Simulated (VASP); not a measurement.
# CdC2 (I4/mmm) in VASP: electric field gradients with PBE

Aim: the electric field gradients of CdC2 with PBE.

Program: VASP 6.6.1. These are calculated values, not measurements. Logs are shortened: lines on timing, memory, paths and dates and some standing lists are left out, and cuts for length are marked.

## Step 1: Starting point

It takes space group I4/mmm (No. 139, tetragonal). Conventional cell: a = 4.435 Å, b = 4.435 Å, c = 5.435 Å, α = 90.00°, β = 90.00°, γ = 90.00°. Around Cd (site symmetry 4/mmm) lie 2 C at 2.10 Å. C (site symmetry 4mm) is surrounded by 1 C at 1.24 Å.

The cell comes from a database or a generator and needn't be the stable form of this composition.

## Step 2: Electric field gradients, PBE

File INCAR:

```
SYSTEM = CdC2
ALGO = Normal
EDIFF = 1E-8
ENCUT = 520
GGA = PE
ISIF = 2
ISMEAR = 0
LASPH = .True.
LCHARG = .False.
LEFG = .True.
LREAL = .False.
LWAVE = .False.
NBANDS = 17
NELM = 100
PREC = Accurate
SIGMA = 0.01
```

File KPOINTS:

```
k-points
0
Gamma
  8 8 8
  0 0 0
```

File POSCAR:

```
CdC2
1.0
   -2.2175080081      2.2175080081      2.7173320875
    2.2175080081     -2.2175080081      2.7173320875
    2.2175080081      2.2175080081     -2.7173320875
Cd C
1 2
Direct
    0.0000000000      0.0000000000      0.0000000000
    0.6142504247      0.6142504247      0.0000000000
    0.3857495753      0.3857495753      0.0000000000
```

Potentials or basis: VASP PAW PBE potentials, release 64 (Cd, C).

Launch:

```sh
$ cat potpaw_PBE.64/Cd/POTCAR potpaw_PBE.64/C/POTCAR > POTCAR
$ mpirun -np 1 vasp_std > vasp.out
```

OUTCAR:

```text
SYSTEM = CdC2
   EDIFF = 1E-8
   ENCUT = 520
   GGA = PE
   ISIF = 2
   ISMEAR = 0
   LASPH = .True.
   LREAL = .False.
   NELM = 100
   PREC = Accurate

 ion  position               nearest neighbor table
   1  0.000  0.000  0.000-   2 2.10   3 2.10
   2  0.614  0.614  0.000-   3 1.24   1 2.10
   3  0.386  0.386  0.000-   2 1.24   1 2.10

  LATTYP: Found a body centered tetragonal cell.
 ALAT       =     4.4350160162
 C/A-ratio  =     1.2253989963

  Lattice vectors:

 A1 = (  -2.2175080081,   2.2175080081,   2.7173320875)
 A2 = (   2.2175080081,  -2.2175080081,   2.7173320875)
 A3 = (   2.2175080081,   2.2175080081,  -2.7173320875)

Analysis of symmetry for initial positions (statically):
=====================================================================
 Subroutine PRICEL returns:
 Original cell was already a primitive cell.

 Routine SETGRP: Setting up the symmetry group for a
 body centered tetragonal supercell.

 Subroutine GETGRP returns: Found 16 space group operations
 (whereof 16 operations were pure point group operations)
 out of a pool of 16 trial point group operations.

The static configuration has the point symmetry D_4h.

Analysis of symmetry for dynamics (positions and initial velocities):
=====================================================================
 Subroutine PRICEL returns:
 Original cell was already a primitive cell.

 Routine SETGRP: Setting up the symmetry group for a
 body centered tetragonal supercell.

 Subroutine GETGRP returns: Found 16 space group operations
 (whereof 16 operations were pure point group operations)
 out of a pool of 16 trial point group operations.

The dynamic configuration has the point symmetry D_4h.

 Subroutine INISYM returns: Found 16 space group operations
 (whereof 16 operations are pure point group operations),
 and found     1 'primitive' translations

----------------------------------------------------------------------------------------

                                     Primitive cell

  volume of cell :      53.4482

  direct lattice vectors                    reciprocal lattice vectors
    -2.217508008  2.217508008  2.717332087     0.000000000  0.225478329  0.184004010
     2.217508008 -2.217508008  2.717332087     0.225478329  0.000000000  0.184004010
     2.217508008  2.217508008 -2.717332087     0.225478329  0.225478329  0.000000000

  length of vectors
     4.149527347  4.149527347  4.149527347     0.291029126  0.291029126  0.318874511

  position of ions in fractional coordinates (direct lattice)
     0.000000000  0.000000000  0.000000000
     0.614250425  0.614250425  0.000000000
     0.385749575  0.385749575  0.000000000

  ion indices of the primitive-cell ions
   primitive index   ion index
                 1           1
                 2           2
                 3           3

----------------------------------------------------------------------------------------

 KPOINTS: k-points

Automatic generation of k-mesh.
 Grid dimensions read from file:
 generate k-points for:    8    8    8

 Generating k-lattice:

  Cartesian coordinates                     Fractional coordinates (reciprocal lattice)
     0.000000000  0.028184791  0.023000501     0.125000000  0.000000000  0.000000000
     0.028184791  0.000000000  0.023000501     0.000000000  0.125000000  0.000000000
     0.028184791  0.028184791  0.000000000     0.000000000  0.000000000  0.125000000

  Length of vectors
     0.036378641  0.036378641  0.039859314

  Shift w.r.t. Gamma in fractional coordinates (k-lattice)
     0.000000000  0.000000000  0.000000000

 Subroutine IBZKPT returns following result:
 ===========================================

 Found     59 irreducible k-points:

 Following reciprocal coordinates:
            Coordinates               Weight
  0.000000  0.000000  0.000000      1.000000
  0.125000  0.000000  0.000000      8.000000
  0.250000  0.000000  0.000000      8.000000
  0.375000  0.000000  0.000000      8.000000
  0.500000  0.000000  0.000000      4.000000
  0.125000  0.125000  0.000000      8.000000
[... 16 lines left out ...]
  0.250000  0.125000  0.125000     16.000000
  0.375000  0.125000  0.125000      8.000000
 [... further k-points ...]
   k-points           NKPTS =     59   k-points in BZ     NKDIM =     59   number of bands    NBANDS=     17
   number of dos      NEDOS =    301   number of ions     NIONS =      3
   total plane-waves  NPLWV =  32768
   dimension x,y,z NGX =    32 NGY =   32 NGZ =   32
   dimension x,y,z NGXF=    64 NGYF=   64 NGZF=   64
   ions per type =               1   2
   NGX,Y,Z   is equivalent  to a cutoff of  12.82, 12.82, 12.82 a.u.
   NGXF,Y,Z  is equivalent  to a cutoff of  25.64, 25.64, 25.64 a.u.
 SYSTEM =  CdC2
   PREC   = accura    normal or accurate (medium, high low for compatibility)
   ISTART =      0    job   : 0-new  1-cont  2-samecut
   ICHARG =      2    charge: 1-file 2-atom 10-const
   ISPIN  =      1    spin polarized calculation?
   LNONCOLLINEAR =      F non collinear calculations
   LSORBIT =      F    spin-orbit coupling
   LASPH  =      T    aspherical Exc in radial PAW
   ENCUT  =  520.0 eV  38.22 Ry    6.18 a.u.   7.72  7.72  7.72*2*pi/ulx,y,z
   NELM   =    100;   NELMIN=  2; NELMDL= -5     # of ELM steps
   EDIFF  = 0.1E-07   stopping-criterion for ELM
   LREAL  =      F    real-space projection
   EDIFFG = 0.1E-06   stopping-criterion for IOM
   NSW    =      0    number of steps for IOM
   IBRION =     -1    ionic relax: 0-MD 1-quasi-New 2-CG
   NFREE  =      0    steps in history (QN), initial steepest desc. (CG)
   ISIF   =      2    stress and relaxation
   ISYM   =      2    0-nonsym 1-usesym 2-fastsym
   POTIM  = 0.5000    time-step for ionic-motion
   TEBEG  =    0.0;   TEEND  =   0.0 temperature during run
   PSTRESS=    0.0 pullay stress
   NELECT =      20.0000    total number of electrons
   NUPDOWN=      -1.0000    fix difference up-down
   EMIN   =  10.00;   EMAX   =-10.00  energy-range for DOS
   EFERMI =   0.00;   METHOD = LEGACY
   ISMEAR =     0;   SIGMA  =   0.01  broadening in eV -4-tet -1-fermi 0-gaus
   EFERMI_NEDOS =   21; number of points for ismear=-14 and -15
   IALGO  =     38    algorithm
   IMIX   =      4    mixing-type and parameters
     AMIX     =   0.40;   BMIX     =  1.00
     AMIX_MAG =   1.60;   BMIX_MAG =  1.00
  volume/ion in A,a.u.               =      17.82       120.23
  Fermi-wavevector in a.u.,A,eV,Ry     =   1.179706  2.229321 18.935314  1.391706
  Thomas-Fermi vector in A             =   2.316012
   LORBIT       =      0    0 simple, 1 ext, 2 COOP (PROOUT), +10 PAW based schemes
   GGA     = PE    functional components
   LHFCALC =     F    Hartree Fock is set to
   AEXX    =    0.0000 exact exchange contribution
   IVDW    =     0    specifies the selected vdW correction
   LEPSILON=     F    determine dielectric tensor
   LRPA    =     F    only Hartree local field effects (RPA)
 non-spin polarized calculation
 Gauss-broadening in eV      SIGMA  =   0.01
  energy-cutoff  :      520.00
  volume of cell :       53.45
 maximum number of plane-waves:      1458
   NGX = 15   NGY = 15   NGZ = 15

 number of electron      19.9999996 magnetization

 Free energy of the ion-electron system (eV)
  ---------------------------------------------------
  ext. energy  EPLUGINS =         0.00000000
  ---------------------------------------------------
  free energy    TOTEN  =       -16.12095053 eV

  energy without entropy =      -16.12095053  energy(sigma->0) =      -16.12095053

 E-fermi :  -0.5156     XC(G=0):  -9.1310

 val. band max:       -0.5711505331   @ k =  -0.2500   0.2500   0.2500
 cond. band min:       3.1410832733   @ k =   0.5000   0.0000   0.0000
 fundamental gap:      3.7122338064
 Fermi energy:        -0.5156260214

 k-point     1 :       0.0000    0.0000    0.0000
  band No.  band energies     occupation
      1     -13.0971      2.00000
      2      -8.1258      2.00000
      3      -7.4000      2.00000
      4      -7.4000      2.00000
      5      -7.2721      2.00000
      6      -7.2497      2.00000
[... 9 lines left out ...]
     16      11.3687      0.00000
     17      11.5768      0.00000
[... 443 lines left out ...]
      1     -12.7045      2.00000
      2      -8.7759      2.00000
      3      -7.4255      2.00000
      4      -7.4162      2.00000
      5      -7.2190      2.00000
      6      -7.1894      2.00000
[... 9 lines left out ...]
     16      12.4325      0.00000
     17      13.5493      0.00000

 [... further k-points ...]

------------------------ aborting loop because EDIFF is reached ----------------------------------------

  FORCE on cell =-STRESS in cart. coord.  units (eV):
  Direction    XX          YY          ZZ          XY          YZ          ZX
  --------------------------------------------------------------------------------------
  -------------------------------------------------------------------------------------
  Total        0.0099108      0.0099108      0.5647107      0.0000000      0.0000000      0.0000000
  in kB        0.2970894      0.2970894     16.9279155      0.0000000      0.0000000      0.0000000
  external PRESSURE =       5.8406981 kB  Pullay stress =       0.0000000 kB

 VOLUME and BASIS-vectors are now :
 -----------------------------------------------------------------------------
  energy-cutoff  :      520.00
  volume of cell :       53.45
      direct lattice vectors                 reciprocal lattice vectors
    -2.217508008  2.217508008  2.717332087     0.000000000  0.225478329  0.184004010
     2.217508008 -2.217508008  2.717332087     0.225478329  0.000000000  0.184004010
     2.217508008  2.217508008 -2.717332087     0.225478329  0.225478329  0.000000000

 POSITION                                       TOTAL-FORCE (eV/Angst)
 -----------------------------------------------------------------------------------
      0.00000      0.00000      0.00000        -0.000000     -0.000000      0.000000
      0.00000      0.00000      3.33824         0.000000      0.000000     -0.000810
      0.00000      0.00000      2.09642        -0.000000     -0.000000      0.000810
 -----------------------------------------------------------------------------------
    total drift:                                0.000000      0.000000      0.000000

  FREE ENERGIE OF THE ION-ELECTRON SYSTEM (eV)
  ---------------------------------------------------
  free  energy   TOTEN  =       -16.1209505329 eV

  energy  without entropy=      -16.1209505329  energy(sigma->0) =      -16.12095053

 Electric field gradients (V/A^2)
---------------------------------------------------------------------
 ion       V_xx      V_yy      V_zz      V_xy      V_xz      V_yz
---------------------------------------------------------------------
   1     209.746   209.746  -419.492    -0.003    -0.002    -0.002
   2      25.830    25.830   -51.659    -0.000    -0.000    -0.000
   3      25.830    25.830   -51.659    -0.000    -0.000    -0.000
---------------------------------------------------------------------

 Electric field gradients after diagonalization (V/A^2)
 (convention: |V_zz| > |V_xx| > |V_yy|)
----------------------------------------------------------------------
 ion       V_xx      V_yy      V_zz     asymmetry (V_yy - V_xx)/ V_zz
----------------------------------------------------------------------
   1     209.749   209.744  -419.492       0.000
   2      25.830    25.829   -51.659       0.000
   3      25.830    25.829   -51.659       0.000
----------------------------------------------------------------------

           NMR quadrupolar parameters

 Cq : quadrupolar parameter    Cq=e*Q*V_zz/h
 eta: asymmetry parameters     (V_yy - V_xx)/ V_zz
 Q  : nuclear electric quadrupole moment in mb (millibarn)
----------------------------------------------------------------------
 ion       Cq(MHz)       eta       Q (mb)
----------------------------------------------------------------------
   1      -1.014       0.000       1.000
   2      -0.125       0.000       1.000
   3      -0.125       0.000       1.000
----------------------------------------------------------------------
```

Wall time 33 s (1 thread of Intel Xeon Platinum 8488C (Sapphire Rapids), shared host); peak memory 0.2 GiB.

What came out:

```yaml
Free_energy: -16.1210 eV
Pressure: 0.6 GPa
Band_gap_on_the_k_mesh: 3.71 eV, indirect (least direct gap 4.18 eV)
```

Levels at points of the mesh, in eV from the valence-band top:
```
           k point  band 7  band 8  band 9  band 10  band 11  band 12  band 13  band 14
(0.00, 0.00, 0.00)   -3.41   -3.31   -0.57    -0.57     5.59     5.59     6.91     9.07
(0.50, 0.00, 0.00)   -4.01   -1.88   -0.63    -0.47     3.71     4.60     5.89     8.32
(0.50, 0.50, 0.00)   -4.12   -2.74   -2.16    -0.72     4.59     6.85     7.28     7.73
(0.50, 0.50, 0.50)   -4.98   -1.87   -1.87    -1.41     4.87     7.48     7.52     7.52
```

Electric field gradients, principal values (V/Å²):
| atom | Vxx | Vyy | Vzz |
| --- | --- | --- | --- |
| 1 Cd | 209.744 | 209.749 | -419.492 |
| 2 C | 25.829 | 25.830 | -51.659 |
| 3 C | 25.829 | 25.830 | -51.659 |

Caveat: the standard files for N, O and F lose accuracy on very short bonds. A k mesh can miss the band edges.
